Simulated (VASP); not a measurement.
Calculation: PBE GGA with D3 dispersion (Becke-Johnson damping), VASP's PBE PAW potentials (set 64) (plane waves; VASP).

VASP input:

POSCAR:
```
PbI2
1
    2.3203316205    -4.0189324182     0.0000000000
    2.3203316205     4.0189324182     0.0000000000
    0.0000000000     0.0000000000     7.1229367642
Pb I
1 2
Direct
  1.0000000000   0.0000000000   0.0000000000
  0.3333330000   0.6666670000   0.2710688217
  0.6666670000   0.3333330000   0.7289311783
```

### KPOINTS
```
Automatic
0
gamma
 6 6 3
0 0 0
```

### INCAR
```
SIGMA=0.05   ! width (eV)
LCHARG=.FALSE.
LASPH=.TRUE.
LREAL=.FALSE.   ! projection in real space or not
EDIFF=1E-7
SYSTEM=PbI2
GGA=PE
LWAVE=.FALSE.
EDIFFG=-0.01
LMAXMIX=4
ISIF=4   ! ions and shape, fixed volume
ALGO=Normal
PREC=Accurate
NSW=30   ! most ionic steps
IVDW=12   ! D3, Becke-Johnson
NELM=100   ! most electronic steps
ENCUT=520
IBRION=2
ISMEAR=0
```

POTCAR, in this order: Pb_d I (PBE.64 set). Program: vasp_std.

### Question
Estimate the energy per atom (σ→0), dispersion energy.

### Answer

* **energy per atom (σ→0)**: -3.152 eV/atom
* **dispersion energy**: -0.854 eV

OSZICAR:
```
...
DAV:   4    -0.860059587891E+01    0.11120E-02   -0.24622E-03   852   0.499E-01    0.422E-02
DAV:   5    -0.860062224798E+01   -0.26369E-04   -0.25262E-04   746   0.140E-01    0.306E-02
DAV:   6    -0.860063272804E+01   -0.10480E-04   -0.12698E-05   684   0.283E-02    0.106E-02
DAV:   7    -0.860063742533E+01   -0.46973E-05   -0.49433E-06   660   0.174E-02    0.307E-03
DAV:   8    -0.860063781166E+01   -0.38633E-06   -0.89693E-07   636   0.705E-03    0.166E-03
DAV:   9    -0.860063796663E+01   -0.15497E-06   -0.18798E-07   528   0.445E-03    0.384E-04
DAV:  10    -0.860063795943E+01    0.72009E-08   -0.27984E-08   356   0.161E-03
   6 F= -.94546054E+01 E0= -.94546054E+01  d E =-.174840E-02
```

The compound is PbI2 in the 1T layered structure. This cell is one point of a volume scan, at 1.06 of the reference volume. Symmetry was kept, so distortions that lower it aren't found.
